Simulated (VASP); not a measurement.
VASP runs on GeMo3 (space group Pm-3n) share one base input (PBEsol GGA, plane waves, VASP's PBE PAW potentials (set 64)) and change the settings named in each case.

INCAR:
```
SYSTEM=GeMo3
PREC=Accurate; ENCUT=300; LREAL=F
LASPH=T
EDIFF=1E-6; NELM=100; ALGO=Normal
LMAXMIX=4
ISMEAR=-1; SIGMA=0.1
GGA=PS
ISIF=2
LWAVE=F; LCHARG=F
```

**KPOINTS**
```
Automatic mesh
0
Gamma
5 5 5
0 0 0
```

POSCAR:
```
GeMo3
4.8999460
  1.0000000000   0.0000000000   0.0000000000
  0.0000000000   1.0000000000   0.0000000000
  0.0000000000   0.0000000000   1.0000000000
Ge Mo
2 6
Cartesian
  0.0000000000   0.0000000000   0.0000000000
  0.5000000000   0.5000000000   0.5000000000
  0.2500000000   0.0000000000   0.5000000000
  0.7500000000   0.0000000000   0.5000000000
  0.5000000000   0.7500000000   0.0000000000
  0.5000000000   0.2500000000   0.0000000000
  0.0000000000   0.5000000000   0.7500000000
  0.0000000000   0.5000000000   0.2500000000
```

POTCAR, in this order: Ge_d Mo_sv (PBE.64 set). Program: vasp_std.

```tsv
change	E(σ→0) (eV/atom)	pressure (GPa)	−TS (eV)
base run	-10.2788	0.57	-0.1049
GGA removed, POTCAR Ge_d Mo_sv (LDA.64 set)	-10.6129	-3.89	-0.1046
GGA_COMPAT = .FALSE., LNONCOLLINEAR = .TRUE., LSORBIT = .TRUE., MAGMOM = 0.0 0.0 0.0 0.0 0.0 0.0 0.0 0.0 0.0 0.0 0.0 0.0 0.0 0.0 0.0 0.0 0.0 0.0 0.0 0.0 0.0 0.0 0.0 0.0, program vasp_ncl	-10.3574	…	…
KPOINTS 3×3×3 Γ-centred mesh	-10.2808	0.30	-0.1923
```

What belongs in the gaps?

- GGA_COMPAT = .FALSE., LNONCOLLINEAR = .TRUE., LSORBIT = .TRUE., MAGMOM = 0.0 0.0 0.0 0.0 0.0 0.0 0.0 0.0 0.0 0.0 0.0 0.0 0.0 0.0 0.0 0.0 0.0 0.0 0.0 0.0 0.0 0.0 0.0 0.0, program vasp_ncl, pressure (GPa): 0.69
- GGA_COMPAT = .FALSE., LNONCOLLINEAR = .TRUE., LSORBIT = .TRUE., MAGMOM = 0.0 0.0 0.0 0.0 0.0 0.0 0.0 0.0 0.0 0.0 0.0 0.0 0.0 0.0 0.0 0.0 0.0 0.0 0.0 0.0 0.0 0.0 0.0 0.0, program vasp_ncl, −TS (eV): -0.1055

Energies of different potentials or functionals have different zeros.  At 300 eV the pressure can carry a Pulay error. Spin–orbit coupling moves the pressure and −TS by less than the step from the 3×3×3 to the 5×5×5 mesh does, so these small shifts hold for the 5×5×5 mesh only and aren't shown to be converged.

Left out are runs that ran out of time, are held back, or changed the cell or the kind of run, fixed moments of cells without a moment, rows past the twelfth, gaps on odd meshes, pressures of charged cells and columns that move by less than the noise.

The structure comes from a computed database's GeMo3 entry (Pm-3n); how it stands against other phases isn't given here. The cell was not relaxed at this level, its lattice was scaled by up to 2.5 %.
